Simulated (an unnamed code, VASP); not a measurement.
# Cross-check of W2CF2 between VASP and the unnamed code, part 2 of 2

Aim: how closely do two programs agree when they are given the same cell, functional and k mesh? The cell is taken from a series of runs on this material, whose earlier steps may have relaxed, scaled, displaced or heated it; both programs get it as it stands.

VASP 6.6.1 and the unnamed code.

So far. Step 2 (VASP: single point, PBE, pair 1): The run ends at a pressure of 22.22 GPa, with forces up to 6.4 eV/Å.

## (5) VASP: single point, PBE, pair 2

Level of this step: PBE, no spin polarisation; plane waves and PAW (C, W, F) (VASP).

With cell and atoms fixed, the geometry can't cause a difference; cores, projectors, grids and the points listed under the comparison can. This pair takes another cell of the material, with 10 atoms against 5 for the pair before.

Input file INCAR:

```
SYSTEM = W2CF2
PREC = Accurate
ENCUT = 520
EDIFF = 1E-06
NELM = 120
ISMEAR = 1
SIGMA = 0.2
LREAL = .FALSE.
ALGO = Normal
GGA = PE
NBANDS = 40
LASPH = .TRUE.
LORBIT = 11
LWAVE = .FALSE.
LCHARG = .FALSE.
ISIF = 2
LDIPOL = .TRUE.
IDIPOL = 3
DIPOL = 0.5 0.5 0.28
LVHAR = .TRUE.
GGA_COMPAT = .FALSE.
NELMDL = -8
KPAR = 2
```

Input file POSCAR:

```
W2CF2
1.0
    2.8473259017      0.0000000000      0.0000000000
    0.0000000000      4.9317131275      0.0000000000
    0.0000000000      0.0000000000     35.6515995878
C W F
2 4 4
Direct
    0.5000000000      0.5000000000      0.2804923234
    0.0000000000      0.0000000000      0.2804923234
    0.0000000000      0.3333333333      0.3195454898
    0.5000000000      0.8333333333      0.3195454898
    0.5000000000      0.1666666667      0.2414391570
    0.0000000000      0.6666666667      0.2414391570
    0.5000000000      0.1666666667      0.3638973824
    0.0000000000      0.6666666667      0.3638973824
    0.0000000000      0.3333333333      0.1970872644
    0.5000000000      0.8333333333      0.1970872644
```

Input file KPOINTS:

```
Automatic mesh
0
Gamma
12 8 1
0 0 0
```

The projector-augmented-wave data sets are C, W and F (PBE family, release 64).

Run with:

```console
$ mpirun -np 2 vasp_std
```

Numbers of over 12 decimals in the logs are rounded to 6 here.

Log:

```text
[banner, memory and clock lines left out]
running    2 mpi-ranks, on    1 nodes
[...]
LDA part: xc-table for (Slater+PW92), standard interpolation
 POSCAR, INCAR and KPOINTS ok, starting setup
[...]
entering main loop
       N       E                     dE             d eps       ncg     rms          rms(c)
DAV:   1     0.563705963695E+03    0.56371E+03   -0.23683E+04  2976   0.116E+03
DAV:   2    -0.119105566811E+02   -0.57562E+03   -0.55423E+03  4176   0.296E+02
DAV:   3    -0.940786822852E+02   -0.82168E+02   -0.80477E+02  3392   0.123E+02
DAV:   4    -0.966874478651E+02   -0.26088E+01   -0.25590E+01  3808   0.237E+01
[...]
DAV:  24    -0.844131948481E+02   -0.34298E-05   -0.93036E-08  1888   0.149E-03    0.196E-04
DAV:  25    -0.844131964135E+02   -0.15653E-05   -0.86062E-08  1888   0.973E-04    0.464E-04
DAV:  26    -0.844131966644E+02   -0.25090E-06   -0.32679E-08  1736   0.759E-04
   1 F= -.84413197E+02 E0= -.84405829E+02  d E =-.221044E-01
```

OUTCAR, selected parts (step 5):

```text
  Total       -0.7155431     -0.6338675     -0.7850325      0.0000000     -0.0993869      0.0000000
  in kB       -2.2899836     -2.0285935     -2.5123736      0.0000000     -0.3180723      0.0000000
  external PRESSURE =      -2.2769836 kB  Pullay stress =       0.0000000 kB

 POSITION                                       TOTAL-FORCE (eV/Angst)
 -----------------------------------------------------------------------------------
      1.42366      2.46586     10.00000        -0.000000     -0.000000      0.000000
      0.00000      0.00000     10.00000        -0.000000     -0.000000      0.000000
      0.00000      1.64390     11.39231         0.000000     -0.014194      0.043636
      1.42366      4.10976     11.39231         0.000000     -0.014194      0.043636
      1.42366      0.82195      8.60769         0.000000      0.014194     -0.043636
      0.00000      3.28781      8.60769         0.000000      0.014194     -0.043636
      1.42366      0.82195     12.97352         0.000000     -0.001152     -0.068196
      0.00000      3.28781     12.97352        -0.000000     -0.001152     -0.068196
      0.00000      1.64390      7.02648        -0.000000      0.001152      0.068196
      1.42366      4.10976      7.02648         0.000000      0.001152      0.068196
 -----------------------------------------------------------------------------------
    total drift:                                0.000000     -0.000009     -0.000015

  FREE ENERGIE OF THE ION-ELECTRON SYSTEM (eV)
  ---------------------------------------------------
  free  energy   TOTEN  =       -84.4131966644 eV

  energy  without entropy=      -84.3910922316  energy(sigma->0) =      -84.40582852

[... 3 further parts left out ...]
[key lines of the parts left out:]
E-fermi :  -3.0167
```

The run ends at a pressure of -0.23 GPa, with forces up to 0.068 eV/Å.

## (6) the unnamed code: single point, PBE, pair 2

The same cell, functional, mesh and smearing now go to the unnamed code, which takes its cutoff from its data sets.

The cell is taken from a series of runs on this material, whose earlier steps may have relaxed, scaled, displaced or heated it; both programs get it as it stands.

Input file input.yaml:

```yaml
crystal:
  lattice:
    - [2.8473259017, 0.0, 0.0]
    - [0.0, 4.9317131275, 0.0]
    - [0.0, 0.0, 35.6515995878]
  atoms:
    - { symbol: C, position: [0.5, 0.5, 0.2804923234] }
    - { symbol: C, position: [0.0, 0.0, 0.2804923234] }
    - { symbol: W, position: [0.0, 0.3333333333, 0.3195454898] }
    - { symbol: W, position: [0.5, 0.8333333333, 0.3195454898] }
    - { symbol: W, position: [0.5, 0.1666666667, 0.241439157] }
    - { symbol: W, position: [1.0, 0.6666666667, 0.241439157] }
    - { symbol: F, position: [0.5, 0.1666666667, 0.3638973824] }
    - { symbol: F, position: [1.0, 0.6666666667, 0.3638973824] }
    - { symbol: F, position: [0.0, 0.3333333333, 0.1970872644] }
    - { symbol: F, position: [0.5, 0.8333333333, 0.1970872644] }
  periodic: [true, true, false]
kpoints:
  mp_grid: { grid: [12, 8, 1] }
hamiltonian:
  xc: pbe
  pseudopotentials: { kind: paw, paw: { folder: soft_1 } }
scf:
  occupations: { method: methfessel_paxton, width: 0.2 }
output:
  forces: true
  stress: true
  eigenvalues: true
```

Run with:

```console
$ dft run input.yaml --threads 4 --pin off --max-ram 16384MiB --backend cpu --events-out ev --progress --plain --runs-dir out
```

Log:

```text
[...]
Crystal: 10 atoms, lattice volume = 500.627 Å³
Basis set: ecut = 420 eV, 9847 PW (Γ), exchange–correlation on 40×72×480 points (8 copies of the dense FFT grid, shifted against one another)
Bands: 56, of which v1, the nominal top of the filled ones, is band 46 counted from 1 (45 counted from 0)
Symmetry: 8 space group operations
[...]
k-points: 35 of 96
[...]
k-point 0: bands = [... 42 lower, -7.2756, -7.0850, -7.0840, -5.3968, -5.0487, -5.0475, -4.6833, -4.6816, ... 6 higher]
  k-point 1: bands = [... 42 lower, -7.2643, -7.2294, -6.9619, -5.4045, -5.2784, -5.1448, -4.7069, -4.5363, ... 6 higher]
  k-point 2: bands = [... 42 lower, -7.6226, -7.1089, -6.5967, -5.8218, -5.4266, -5.1927, -4.6720, -4.5614, ... 6 higher]
  k-point 34: bands = [... 42 lower, -7.2753, -7.2753, -4.0424, -4.0424, -3.7879, -3.7879, -2.7008, -2.7008, ... 6 higher]
[key lines of the parts left out:]
SCF converged after 10 iterations
Free energy (F): -45274.609192 eV
Fermi energy:    -5.679469 eV
P = ½ c Tr σ = 0.0319 N/m
```

It took 41 s on 4 threads of Arm Neoverse N1, shared host; peak memory 1.4 GiB.

## (7) Side by side

What differs besides the data sets and the points named for the pairs above, as far as they apply: the data sets hold 92 valence electrons in the unnamed code (on its PAW soft_1 files) and 60 in VASP. Total energies have different zeros and are not compared.

Forces (eV/Å; atoms numbered as in POSCAR):

| atom | unnamed code x, y, z | VASP x, y, z |
| --- | --- | --- |
| C1 | 0.000, 0.000, 0.000 | 0.000, 0.000, 0.000 |
| C2 | 0.000, 0.000, 0.000 | 0.000, 0.000, 0.000 |
| W3 | 0.000, -0.014, 0.000 | 0.000, -0.014, 0.044 |
| W4 | 0.000, -0.014, 0.000 | 0.000, -0.014, 0.044 |
| W5 | 0.000, 0.014, 0.000 | 0.000, 0.014, -0.044 |
| W6 | 0.000, 0.014, 0.000 | 0.000, 0.014, -0.044 |
| F7 | 0.000, -0.002, -0.008 | 0.000, -0.001, -0.068 |
| F8 | 0.000, -0.002, -0.008 | 0.000, -0.001, -0.068 |
| F9 | 0.000, 0.002, 0.008 | 0.000, 0.001, 0.068 |
| F10 | 0.000, 0.002, 0.008 | 0.000, 0.001, 0.068 |

The forces differ by 27 meV/Å r.m.s., where the r.m.s. force is 0.006 eV/Å in the unnamed code and 0.030 eV/Å in VASP: the atoms lie near their places of rest in the unnamed code, so a percentage would say little (all taken over all components). Where the cell holds vacuum, a pressure given here is an average over it and none of the material.

## (8) Other set-ups

Further runs change the set-up of one program: the unnamed code's method, potentials or start, or VASP's data sets, cutoff or form of LDA. The table gives that difference for each run.

| run | r.m.s. force difference (meV/Å) |
| --- | --- |
| as above | 27 |
| VASP with the data sets C, W_sv and F | 32 |

## (9) VASP: single point, PBE, pair 3

A single point takes one fixed geometry, so differences don't come from the geometry; what else differs is listed under the comparison.

INCAR is that of step 5.

Input file POSCAR:

```
W2CF2
1.0
    2.8473259017      0.0000000000      0.0000000000
    0.0000000000      4.9317131275      0.0000000000
    0.0000000000      0.0000000000     35.6515995878
C W F
2 4 4
Direct
    0.5000000000      0.4985544553      0.2804981108
    0.0000000000      0.0014455447      0.2804865360
    0.0000000000      0.3348594737      0.3206474184
    0.5000000000      0.8318071930      0.3184435611
    0.5000000000      0.1651405263      0.2403372284
    0.0000000000      0.6681928070      0.2425410857
    0.5000000000      0.1734715323      0.3638774510
    0.0000000000      0.6598618010      0.3639173137
    0.0000000000      0.3265284677      0.1971071958
    0.5000000000      0.8401381990      0.1970673331
```

KPOINTS is that of step 5.

Run with:

```console
$ mpirun -np 2 vasp_std
```

Log:

```text
[... set-up lines as in an earlier step ...]
 entering main loop
       N       E                     dE             d eps       ncg     rms          rms(c)
DAV:   1     0.564761101572E+03    0.56476E+03   -0.23677E+04  2968   0.116E+03
DAV:   2    -0.118661402285E+02   -0.57663E+03   -0.55599E+03  4192   0.297E+02
DAV:   3    -0.941267731234E+02   -0.82261E+02   -0.80633E+02  3400   0.123E+02
DAV:   4    -0.967223190315E+02   -0.25955E+01   -0.25509E+01  3808   0.237E+01
[...]
DAV:  25    -0.844635000238E+02   -0.29029E-05   -0.78948E-08  1792   0.117E-03    0.253E-04
DAV:  26    -0.844635020580E+02   -0.20341E-05   -0.69436E-08  1832   0.929E-04    0.316E-04
DAV:  27    -0.844635028335E+02   -0.77558E-06   -0.31100E-08  1752   0.645E-04
   1 F= -.84463503E+02 E0= -.84463798E+02  d E =0.886700E-03
```

Parts of OUTCAR (step 9):

```text
  Total       -0.5260532     -0.4429765     -0.6015255      0.0000000      0.1067602      0.0000000
  in kB       -1.6835507     -1.4176770     -1.9250883      0.0000000      0.3416692      0.0000000
  external PRESSURE =      -1.6754387 kB  Pullay stress =       0.0000000 kB

 POSITION                                       TOTAL-FORCE (eV/Angst)
 -----------------------------------------------------------------------------------
      1.42366      2.45873     10.00021         0.000000     -0.102596      0.044090
      0.00000      0.00713      9.99979         0.000000      0.102596     -0.044090
      0.00000      1.65143     11.43159         0.000000      0.011643      0.430066
      1.42366      4.10223     11.35302         0.000000     -0.177671     -0.494153
      1.42366      0.81443      8.56841         0.000000     -0.011643     -0.430066
      0.00000      3.29534      8.64698         0.000000      0.177671      0.494153
      1.42366      0.85551     12.97281         0.000000      0.066027     -0.007544
      0.00000      3.25425     12.97423         0.000000      0.026366     -0.039262
      0.00000      1.61034      7.02719         0.000000     -0.066027      0.007544
      1.42366      4.14332      7.02577         0.000000     -0.026366      0.039262
 -----------------------------------------------------------------------------------
    total drift:                                0.000000      0.000007     -0.000016

  FREE ENERGIE OF THE ION-ELECTRON SYSTEM (eV)
  ---------------------------------------------------
  free  energy   TOTEN  =       -84.4635028335 eV

  energy  without entropy=      -84.4643895338  energy(sigma->0) =      -84.46379840

[... 2 parts as in an earlier step ...]

[... 1 further part left out ...]
[key lines of the parts left out:]
E-fermi :  -2.9992
```

The run ends at a pressure of -0.17 GPa, with forces up to 0.53 eV/Å.

## (10) the unnamed code: single point, PBE, pair 3

The same cell, functional, mesh and smearing now go to the unnamed code, which takes its cutoff from its data sets.

The cell is taken from a series of runs on this material, whose earlier steps may have relaxed, scaled, displaced or heated it; both programs get it as it stands.

input.yaml, the sections that differ from step 6:

```yaml
crystal:
  lattice:
    - [2.8473259017, 0.0, 0.0]
    - [0.0, 4.9317131275, 0.0]
    - [0.0, 0.0, 35.6515995878]
  atoms:
    - { symbol: C, position: [0.5, 0.4985544553, 0.2804981108] }
    - { symbol: C, position: [0.0, 0.0014455447, 0.280486536] }
    - { symbol: W, position: [0.0, 0.3348594737, 0.3206474184] }
    - { symbol: W, position: [0.5, 0.831807193, 0.3184435611] }
    - { symbol: W, position: [0.5, 0.1651405263, 0.2403372284] }
    - { symbol: W, position: [1.0, 0.668192807, 0.2425410857] }
    - { symbol: F, position: [0.5, 0.1734715323, 0.363877451] }
    - { symbol: F, position: [1.0, 0.659861801, 0.3639173137] }
    - { symbol: F, position: [0.0, 0.3265284677, 0.1971071958] }
    - { symbol: F, position: [0.5, 0.840138199, 0.1970673331] }
  periodic: [true, true, false]
# kpoints, hamiltonian, scf, output: as in step 6
```

Run with:

```console
$ dft run input.yaml --threads 4 --pin off --max-ram 16384MiB --backend cpu --events-out ev --progress --plain --runs-dir out
```

Log:

```text
[...]
Crystal: 10 atoms, lattice volume = 500.627 Å³
Basis set: ecut = 420 eV, 9847 PW (Γ), exchange–correlation on 40×72×480 points (8 copies of the dense FFT grid, shifted against one another)
Bands: 56, of which v1, the nominal top of the filled ones, is band 46 counted from 1 (45 counted from 0)
Symmetry: 4 space group operations
[...]
k-points: 35 of 96
[...]
k-point 0: bands = [... 42 lower, -7.3081, -7.0686, -7.0237, -5.4058, -5.0663, -5.0372, -4.7421, -4.6803, ... 6 higher]
  k-point 1: bands = [... 42 lower, -7.3346, -7.1304, -6.9470, -5.4398, -5.2931, -5.1349, -4.7706, -4.5316, ... 6 higher]
  k-point 2: bands = [... 42 lower, -7.6208, -7.0818, -6.5837, -5.8709, -5.4784, -5.1841, -4.7780, -4.4634, ... 6 higher]
  k-point 34: bands = [... 42 lower, -7.2600, -7.2600, -4.0887, -4.0887, -3.7934, -3.7934, -2.7574, -2.7574, ... 6 higher]
[key lines of the parts left out:]
SCF converged after 10 iterations
Free energy (F): -45274.660060 eV
Fermi energy:    -5.661307 eV
P = ½ c Tr σ = 0.2360 N/m
```

Wall time 44 s (4 threads of Arm Neoverse N1, shared host); peak memory 1.4 GiB.

## (11) Comparison

What differs besides the data sets and the points named for the pairs above, as far as they apply: the data sets hold 92 valence electrons in the unnamed code (on its PAW soft_1 files) and 60 in VASP. Total energies have different zeros and are not compared.

Forces (eV/Å; atoms numbered as in POSCAR):

| atom | unnamed code x, y, z | VASP x, y, z |
| --- | --- | --- |
| C1 | 0.000, -0.075, 0.037 | 0.000, -0.103, 0.044 |
| C2 | 0.000, 0.075, -0.037 | 0.000, 0.103, -0.044 |
| W3 | 0.000, 0.006, 0.397 | 0.000, 0.012, 0.430 |
| W4 | 0.000, -0.169, -0.545 | 0.000, -0.178, -0.494 |
| W5 | 0.000, -0.006, -0.397 | 0.000, -0.012, -0.430 |
| W6 | 0.000, 0.169, 0.545 | 0.000, 0.178, 0.494 |
| F7 | 0.000, 0.071, 0.052 | 0.000, 0.066, -0.008 |
| F8 | 0.000, 0.019, 0.019 | 0.000, 0.026, -0.039 |
| F9 | 0.000, -0.071, -0.052 | 0.000, -0.066, 0.008 |
| F10 | 0.000, -0.019, -0.019 | 0.000, -0.026, 0.039 |

The forces differ by 28 meV/Å r.m.s., which is 15.6 % of the r.m.s. force of 0.179 eV/Å (both taken over all components). Where the cell holds vacuum, a pressure given here is an average over it and none of the material.

## (12) Summary of results

```
r.m.s. force difference (single point, PBE, pair 1) : 1.8 % of the r.m.s. force
r.m.s. force difference (single point, PBE, pair 2) : 27 meV/Å
r.m.s. force difference (single point, PBE, pair 3) : 28 meV/Å
```

**Reading.** The r.m.s. force difference is 28 meV/Å (single point, PBE, pair 3), beyond the 12 meV/Å picked in this series as the mark of a large difference. The data sets hold unlike numbers of valence electrons (46 in the unnamed code and 30 in VASP and 92 in the unnamed code and 60 in VASP), so part of the differences may come from the potentials. For single point, PBE, pair 2, no further run moves any of the tabulated differences by more than a quarter of its size. What causes the difference of the single point, PBE, pair 3 pair stays open here. 1 further pair of this series is not shown here. How closely two codes agree says nothing of how well the functional describes the real material.

[Lines on the potential files, build, host, timing and source positions are cut from VASP's logs without a mark.]

[Logs are printed without paths, hosts, clocks, repeated set-up lines and the standing remarks that a program may print on its own settings, such as how far it seeks lower states.]

[Hosts, paths, dates, database ids (printed as entryN), source tags and the programs' standing remarks are cut or masked in the printed files.]

[VASP runs that did not converge can be left out without a line of their own.]
